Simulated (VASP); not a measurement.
Here is the system:

```
Cl
1.0
    3.59885     0.00000     0.00000
   -1.79942     3.11669     0.00000
    0.00000     0.00000     7.49281
Cl
4
Cartesian
  0.00000   0.00000   0.00000
  0.00000   0.00000   3.74640
  0.00000   2.07780   1.87320
  1.79943   1.03890   5.61961
```

The numbers are results of PBEsol GGA, VASP's PBE PAW potentials (set 64) (plane waves; VASP), not measurements. Settings: 480 eV cut-off, 10×10×4 Γ-centred mesh, first-order Methfessel-Paxton smearing of 0.10 eV, potentials Cl.

Energy and stress use the plane-wave basis of the starting cell.

The ions, cell shape and volume at an external pressure of 10.0 GPa are relaxed. Give the cell that the relaxation ends in.

```
Cl
1.0
    3.23750     0.00000     0.00000
   -1.61875     2.80376     0.00000
    0.00000     0.00000     7.64331
Cl
4
Direct
  0.00000   0.00000   0.00000
  0.00000   0.00000   0.50000
  0.33333   0.66667   0.25000
  0.66667   0.33333   0.75000
```
Space group P6_3/mmc (194), at a tolerance of 0.03 Å.

How do energy and volume change from the first to the last step?

The energy (σ→0) changes by +96.7 meV/atom and the volume by -17.4 %, in 9 ionic steps.

```
step  E(σ→0) (eV)  max force (eV/Å)  pressure (GPa)  volume (Å³)
----  -----------  ----------------  --------------  -----------
1         -5.4878             0.000           -0.07        84.04
2         -4.9342             0.000           14.39        68.98
3         -5.1688             0.000           10.05        72.08
4         -5.1725             0.000           10.05        71.53
5         -5.1202             0.000           10.14        69.71
6         -5.0946             0.000           10.22        69.28
7         -5.0906             0.000           10.22        69.21
8         -5.1156             0.000            9.69        69.62
9         -5.1011             0.000           10.00        69.38
```

The structure was generated: Cl was put into the dhcp type (P6_3/mmc), which need not be its known phase. This run relaxes it under an external pressure of 10 GPa. Symmetry was kept, so distortions that lower it aren't found.
